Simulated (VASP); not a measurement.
# Os2O3 (P1) in VASP: single point with r2SCAN

Aim: the single point of Os2O3 with r2SCAN.

All numbers are computed with VASP 6.6.1; they aren't measurements. Logs are shortened: lines on timing, memory, paths and dates and some standing lists are left out, and cuts for length are marked.

## 1. The structure

The typed cell holds 5 atoms: a = 3.323 Å, b = 3.333 Å, c = 5.116 Å, α = 90.27°, β = 89.93°, γ = 59.93°.

The cell was built by a generator and needn't be a form met in nature.

## 2. Single point, r2SCAN

File POSCAR:

```
Os2O3
1.0
    1.6575750000      2.8804120000      0.0021290000
   -1.6670550000      2.8858850000     -0.0078870000
    0.0154440000     -0.0051260000      5.1156930000
O Os
3 2
Direct
    0.9281440000      0.0122210000      0.0081780000
    0.3081000000      0.3827320000      0.6678750000
    0.6915070000      0.6370600000      0.3428340000
    0.3357130000      0.3396130000      0.2520390000
    0.6864570000      0.6623830000      0.7325010000
```

File INCAR.step1:

```
PREC     = Accurate       # precision mode
ENCUT    = 520            # plane-wave cutoff, eV
ISMEAR   = -1             # smearing method
SIGMA    = 0.1            # smearing width, eV
LREAL    = False          # projectors in reciprocal space
LASPH    = True           # aspherical terms in the spheres
NELM     = 100            # most SCF steps
NBANDS   = 25             # bands
GGA      = PE             # functional
ALGO     = Normal         # electronic algorithm
EDIFF    = 1E-4           # SCF threshold, eV
LWAVE    = True           # write WAVECAR
LCHARG   = False          # write CHGCAR
```

File INCAR.step2:

```
PREC     = Accurate       # precision mode
ENCUT    = 520            # plane-wave cutoff, eV
EDIFF    = 1E-6           # SCF threshold, eV
ISMEAR   = -1             # smearing method
SIGMA    = 0.1            # smearing width, eV
LREAL    = False          # projectors in reciprocal space
LASPH    = True           # aspherical terms in the spheres
NELM     = 100            # most SCF steps
ALGO     = Normal         # electronic algorithm
ISIF     = 2              # what is computed and relaxed
LWAVE    = False          # write WAVECAR
LCHARG   = False          # write CHGCAR
METAGGA  = R2SCAN         # meta-GGA
LMIXTAU  = True         
NBANDS   = 25             # bands
ISTART   = 1
```

File KPOINTS:

```
regular mesh
0
Gamma
  6 6 4
```

Potentials or basis: VASP PAW PBE potentials, release 64 (O, Os).

On the command line:

```bash
> cat potpaw_PBE.64/O/POTCAR potpaw_PBE.64/Os/POTCAR > POTCAR
> cp INCAR.step1 INCAR
> mpirun -np 1 vasp_std > vasp.out
> cp INCAR.step2 INCAR
> mpirun -np 1 vasp_std > vasp.out
```

OUTCAR:

```text
PREC = Accurate
   ENCUT = 520
   EDIFF = 1E-6
   ISMEAR = -1
   LREAL = False
   LASPH = True
   NELM = 100
   ISIF = 2
   METAGGA = R2SCAN
   ISTART = 1

 ion  position               nearest neighbor table
   1  0.928  0.012  0.008-   4 2.11   5 2.22   4 2.32   5 2.37   4 2.46   5 2.59
   2  0.308  0.383  0.668-   5 1.82   5 1.93   5 2.11   4 2.13
   3  0.692  0.637  0.343-   4 1.91   4 1.94   5 1.99   4 2.08
   4  0.336  0.340  0.252-   3 1.91   3 1.94   3 2.08   1 2.11   2 2.13   1 2.32   1 2.46   5 3.08
                             5 3.13   5 3.15   5 3.25   5 3.29   5 3.29
   5  0.686  0.662  0.733-   2 1.82   2 1.93   3 1.99   2 2.11   1 2.22   1 2.37   1 2.59   4 3.08
                             4 3.13   4 3.15   4 3.25   4 3.29   4 3.29

  LATTYP: Found a triclinic cell.
 ALAT       =     3.3246495922
 B/A-ratio  =     0.9995945089
 C/A-ratio  =     1.5387242290
 COS(alpha) =     0.0012779136
 COS(beta)  =     0.0060331953
 COS(gamma) =     0.4973457739

  Lattice vectors:

 A1 = (   3.3246300000,  -0.0054730000,   0.0100160000)
 A2 = (   1.6575750000,   2.8804120000,   0.0021290000)
 A3 = (   0.0154440000,  -0.0051260000,   5.1156930000)

Analysis of symmetry for initial positions (statically):
=====================================================================
 Subroutine PRICEL returns:
 Original cell was already a primitive cell.

 Routine SETGRP: Setting up the symmetry group for a
 triclinic supercell.

 Subroutine GETGRP returns: Found  1 space group operations
 (whereof  1 operations were pure point group operations)
 out of a pool of  2 trial point group operations.

The static configuration has the point symmetry C_1 .

Analysis of symmetry for dynamics (positions and initial velocities):
=====================================================================
 Subroutine PRICEL returns:
 Original cell was already a primitive cell.

 Routine SETGRP: Setting up the symmetry group for a
 triclinic supercell.

 Subroutine GETGRP returns: Found  1 space group operations
 (whereof  1 operations were pure point group operations)
 out of a pool of  2 trial point group operations.

The dynamic configuration has the point symmetry C_1 .

 Subroutine INISYM returns: Found  1 space group operations
 (whereof  1 operations are pure point group operations),
 and found     1 'primitive' translations

----------------------------------------------------------------------------------------

                                     Primitive cell

  volume of cell :      49.0353

  direct lattice vectors                    reciprocal lattice vectors
     1.657575000  2.880412000  0.002129000     0.301073864  0.173915764 -0.000734660
    -1.667055000  2.885885000 -0.007887000    -0.300503931  0.172928561  0.001080482
     0.015444000 -0.005126000  5.115693000    -0.000588593  0.000194230  0.195478909

  length of vectors
     3.323301476  3.332786643  5.115718880     0.347696282  0.346710351  0.195479892

  position of ions in fractional coordinates (direct lattice)
     0.928144000  0.012221000  0.008178000
     0.308100000  0.382732000  0.667875000
     0.691507000  0.637060000  0.342834000
     0.335713000  0.339613000  0.252039000
     0.686457000  0.662383000  0.732501000

  ion indices of the primitive-cell ions
   primitive index   ion index
                 1           1
                 2           2
                 3           3
                 4           4
                 5           5

----------------------------------------------------------------------------------------

 KPOINTS: regular mesh

Automatic generation of k-mesh.
 Grid dimensions read from file:
 generate k-points for:    6    6    4

 Generating k-lattice:

  Cartesian coordinates                     Fractional coordinates (reciprocal lattice)
     0.050178977  0.028985961 -0.000122443     0.166666667 -0.000000000  0.000000000
    -0.050083988  0.028821427  0.000180080    -0.000000000  0.166666667  0.000000000
    -0.000147148  0.000048557  0.048869727    -0.000000000 -0.000000000  0.250000000

  Length of vectors
     0.057949380  0.057785058  0.048869973

  Shift w.r.t. Gamma in fractional coordinates (k-lattice)
     0.000000000  0.000000000  0.000000000

 Subroutine IBZKPT returns following result:
 ===========================================

 Found     76 irreducible k-points:

 Following reciprocal coordinates:
            Coordinates               Weight
  0.000000  0.000000  0.000000      1.000000
  0.166667 -0.000000  0.000000      2.000000
  0.333333 -0.000000  0.000000      2.000000
  0.500000  0.000000 -0.000000      1.000000
  0.000000  0.166667  0.000000      2.000000
  0.166667  0.166667  0.000000      2.000000
[... 16 lines left out ...]
  0.333333 -0.000000  0.250000      2.000000
  0.500000  0.000000  0.250000      2.000000
 [... further k-points ...]
   k-points           NKPTS =     76   k-points in BZ     NKDIM =     76   number of bands    NBANDS=     25
   number of dos      NEDOS =    301   number of ions     NIONS =      5
   total plane-waves  NPLWV =  31360
   dimension x,y,z NGX =    28 NGY =   28 NGZ =   40
   dimension x,y,z NGXF=    56 NGYF=   56 NGZF=   80
   ions per type =               3   2
   NGX,Y,Z   is equivalent  to a cutoff of  14.01, 13.97, 13.00 a.u.
   NGXF,Y,Z  is equivalent  to a cutoff of  28.01, 27.93, 26.00 a.u.
 SYSTEM =  unknown system
   PREC   = accura    normal or accurate (medium, high low for compatibility)
   ISTART =      1    job   : 0-new  1-cont  2-samecut
   ICHARG =      0    charge: 1-file 2-atom 10-const
   ISPIN  =      1    spin polarized calculation?
   LNONCOLLINEAR =      F non collinear calculations
   LSORBIT =      F    spin-orbit coupling
   LASPH  =      T    aspherical Exc in radial PAW
   ENCUT  =  520.0 eV  38.22 Ry    6.18 a.u.   6.18  6.20  9.51*2*pi/ulx,y,z
   NELM   =    100;   NELMIN=  2; NELMDL=  0     # of ELM steps
   EDIFF  = 0.1E-05   stopping-criterion for ELM
   LREAL  =      F    real-space projection
   EDIFFG = 0.1E-04   stopping-criterion for IOM
   NSW    =      0    number of steps for IOM
   IBRION =     -1    ionic relax: 0-MD 1-quasi-New 2-CG
   NFREE  =      0    steps in history (QN), initial steepest desc. (CG)
   ISIF   =      2    stress and relaxation
   ISYM   =      2    0-nonsym 1-usesym 2-fastsym
   POTIM  = 0.5000    time-step for ionic-motion
   TEBEG  =    0.0;   TEEND  =   0.0 temperature during run
   PSTRESS=    0.0 pullay stress
   NELECT =      34.0000    total number of electrons
   NUPDOWN=      -1.0000    fix difference up-down
   EMIN   =  10.00;   EMAX   =-10.00  energy-range for DOS
   EFERMI =   0.00;   METHOD = LEGACY
   ISMEAR =    -1;   SIGMA  =   0.10  broadening in eV -4-tet -1-fermi 0-gaus
   EFERMI_NEDOS =   21; number of points for ismear=-14 and -15
   IALGO  =     38    algorithm
   IMIX   =      4    mixing-type and parameters
     AMIX     =   0.40;   BMIX     =  1.00
     AMIX_MAG =   1.60;   BMIX_MAG =  1.00
  volume/ion in A,a.u.               =       9.81        66.18
  Fermi-wavevector in a.u.,A,eV,Ry     =   1.448988  2.738190 28.566324  2.099566
  Thomas-Fermi vector in A             =   2.566766
   LORBIT       =      0    0 simple, 1 ext, 2 COOP (PROOUT), +10 PAW based schemes
   METAGGA = R2SCAN    functional components
   LHFCALC =     F    Hartree Fock is set to
   AEXX    =    0.0000 exact exchange contribution
   IVDW    =     0    specifies the selected vdW correction
   LEPSILON=     F    determine dielectric tensor
   LRPA    =     F    only Hartree local field effects (RPA)
 non-spin polarized calculation
  energy-cutoff  :      520.00
  volume of cell :       49.04
 maximum number of plane-waves:      1338
 NGX is ok and might be reduce to    28
   NGX = 13   NGY = 13   NGZ = 19

 number of electron      33.9999994 magnetization

 Free energy of the ion-electron system (eV)
  ---------------------------------------------------
  ext. energy  EPLUGINS =         0.00000000
  ---------------------------------------------------
  free energy    TOTEN  =      -121.38167472 eV

  energy without entropy =     -121.29450615  energy(sigma->0) =     -121.33809044

 E-fermi :   8.7702     XC(G=0): -13.9626

 val. band max:        8.7693143437   @ k =  -0.0000  -0.3333   0.2500
 cond. band min:       8.7826498528   @ k =   0.5000  -0.0000   0.5000
 fundamental gap:      0.0133355091
 Fermi energy:         8.7701951228

 k-point     1 :       0.0000    0.0000    0.0000
  band No.  band energies     occupation
      1     -16.0446      2.00000
      2     -14.8513      2.00000
      3     -12.2777      2.00000
      4      -1.9184      2.00000
      5      -1.4927      2.00000
      6      -1.2716      2.00000
[... 17 lines left out ...]
     24      16.2371      0.00000
     25      17.7035      0.00000

 k-point     2 :       0.1667   -0.0000    0.0000
  band No.  band energies     occupation
      1     -15.7739      2.00000
      2     -14.7408      2.00000
      3     -12.3589      2.00000
      4      -2.1859      2.00000
      5      -1.4087      2.00000
      6      -1.1824      2.00000
[... 17 lines left out ...]
     24      16.8219      0.00000
     25      17.5134      0.00000

 k-point     3 :       0.3333   -0.0000    0.0000
  band No.  band energies     occupation
      1     -15.1872      2.00000
      2     -14.5832      2.00000
      3     -12.4591      2.00000
      4      -2.2377      2.00000
      5      -1.3181      2.00000
      6      -0.6102      2.00000
[... 17 lines left out ...]
     24      17.2764      0.00000
     25      17.9054      0.00000

 k-point     4 :       0.5000    0.0000   -0.0000
  band No.  band energies     occupation
      1     -14.8188      2.00000
      2     -14.5985      2.00000
      3     -12.4654      2.00000
      4      -2.1042      2.00000
      5      -1.0924      2.00000
      6      -0.7400      2.00000
[... 17 lines left out ...]
     24      17.0832      0.00000
     25      17.5689      0.00000
[... 477 lines left out ...]
 k-point    22 :       0.1667   -0.0000    0.2500
  band No.  band energies     occupation
      1     -15.6709      2.00000
      2     -14.8100      2.00000
      3     -12.3901      2.00000
      4      -2.0549      2.00000
      5      -1.4799      2.00000
      6      -1.2503      2.00000
[... 17 lines left out ...]
     24      15.7812      0.00000
     25      18.1209      0.00000

 k-point    23 :       0.3333   -0.0000    0.2500
  band No.  band energies     occupation
      1     -15.1287      2.00000
      2     -14.5950      2.00000
      3     -12.4911      2.00000
      4      -2.0883      2.00000
      5      -1.5963      2.00000
      6      -0.7014      2.00000
[... 17 lines left out ...]
     24      16.4954      0.00000
     25      17.6068      0.00000

 k-point    24 :       0.5000    0.0000    0.2500
  band No.  band energies     occupation
      1     -14.7901      2.00000
      2     -14.5863      2.00000
      3     -12.4783      2.00000
      4      -2.5319      2.00000
      5      -1.0722      2.00000
      6      -0.5438      2.00000
[... 17 lines left out ...]
     24      17.2508      0.00000
     25      17.3476      0.00000

 [... further k-points ...]

------------------------ aborting loop because EDIFF is reached ----------------------------------------

  FORCE on cell =-STRESS in cart. coord.  units (eV):
  Direction    XX          YY          ZZ          XY          YZ          ZX
  --------------------------------------------------------------------------------------
  -------------------------------------------------------------------------------------
  Total       12.7471738     13.4868146     14.0694325      6.7455048     -0.5236568     -3.1823991
  in kB      416.5002235    440.6671951    459.7036086    220.4021301    -17.1099228   -103.9814757
  external PRESSURE =     438.9570091 kB  Pullay stress =       0.0000000 kB

 VOLUME and BASIS-vectors are now :
 -----------------------------------------------------------------------------
  energy-cutoff  :      520.00
  volume of cell :       49.04
      direct lattice vectors                 reciprocal lattice vectors
     1.657575000  2.880412000  0.002129000     0.301073864  0.173915764 -0.000734660
    -1.667055000  2.885885000 -0.007887000    -0.300503931  0.172928561  0.001080482
     0.015444000 -0.005126000  5.115693000    -0.000588593  0.000194230  0.195478909

 POSITION                                       TOTAL-FORCE (eV/Angst)
 -----------------------------------------------------------------------------------
      1.51822      2.70866      0.04372         0.250088      0.014555      0.574699
     -0.11702      1.98855      3.41428         2.912301      0.085292     -2.441709
      0.08951      3.82855      1.75028        -1.964778     -0.089257      0.962788
     -0.00579      1.94578      1.28739         2.087109     -0.257226     -5.632469
      0.04494      3.88509      3.74349        -3.284721      0.246636      6.536690
 -----------------------------------------------------------------------------------
    total drift:                                0.000083     -0.000215     -0.000149

  FREE ENERGIE OF THE ION-ELECTRON SYSTEM (eV)
  ---------------------------------------------------
  free  energy   TOTEN  =      -121.3816747248 eV

  energy  without entropy=     -121.2945061526  energy(sigma->0) =     -121.33809044
```

Wall time 4.5 min (1 thread of Intel Xeon Platinum 8375C at 2.90GHz (Ice Lake), shared host); peak memory 0.23 GiB.

What came out:

| Property | Result |
| --- | --- |
| Free energy | -121.3817 eV |
| Pressure | 43.9 GPa |
| Largest force | 7.320 eV/Å |
| Band gap on the k mesh | none (metal or under the smearing width) |

Forces on the atoms (eV/Å):
```
O    0.250  0.015  0.575
O    2.912  0.085 -2.442
O   -1.965 -0.089  0.963
Os   2.087 -0.257 -5.632
Os  -3.285  0.247  6.537
```

Stress tensor (GPa, compression positive):
```
 41.65  22.04 -10.40
 22.04  44.07  -1.71
-10.40  -1.71  45.97
```

Caveat: the k mesh is coarse (spacing up to 0.36 Å⁻¹), so the values aren't converged; the pressure on the cell as given is tens of GPa; the PAW data sets were made with another functional, which shifts forces and pressure a little. Spin-orbit coupling is left out, which matters for the levels of Os.
